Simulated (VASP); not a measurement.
VASP runs on TePb (space group Fm-3m) share one base input (PBE GGA, plane waves, VASP's PBE PAW potentials (set 64)) and change the settings named in each case.

File KPOINTS:
```
Automatic mesh
0
Gamma
9 9 9
0 0 0
```

### INCAR
```
# general
SYSTEM =TePb
PREC   =Accurate
ENCUT  =300
LREAL  =.FALSE.
LASPH  =.TRUE.   # aspherical one-centre terms

# electronic loop
EDIFF  =1E-6   # SCF stop (eV)
NELM   =100
ALGO   =Normal   # blocked Davidson
LMAXMIX=4   # l cut-off of mixed one-centre charges

# smearing
ISMEAR =0   # Gaussian
SIGMA  =0.01   # width (eV)

# functional
GGA    =PE

# ions
ISIF   =2   # forces and stress, cell fixed

# output
LWAVE  =.FALSE.
LCHARG =.FALSE.
```

POSCAR:
```
TePb
4.6613620
  0.0000000000   0.7071068499   0.7071068499
  0.7071068499   0.0000000000   0.7071068499
  0.7071068499   0.7071068499   0.0000000000
Te Pb
1 1
Cart
  0.0000000000   0.0000000000   0.0000000000
  0.7071068499   0.7071068499   0.7071068499
```

POTCAR, in this order: Te Pb_d (PBE.64 set). Program: vasp_std.

```csv
change,E(σ→0) (eV/atom),pressure (GPa)
base run,-3.7604,-0.72
GGA = PS,-4.1099,-2.93
"GGA_COMPAT = .FALSE., LNONCOLLINEAR = .TRUE., LSORBIT = .TRUE., MAGMOM = 0.0 0.0 0.0 0.0 0.0 0.0, program vasp_ncl",-4.0249,-0.74
KPOINTS 2×2×2 Γ-centred mesh,-3.0108,5.37
```
 Energies of different potentials or functionals have different zeros.

The structure comes from a computed database's TePb entry; how it stands against other phases isn't given here. The cell was not relaxed at this level, its lattice was scaled by up to 2.5 %.
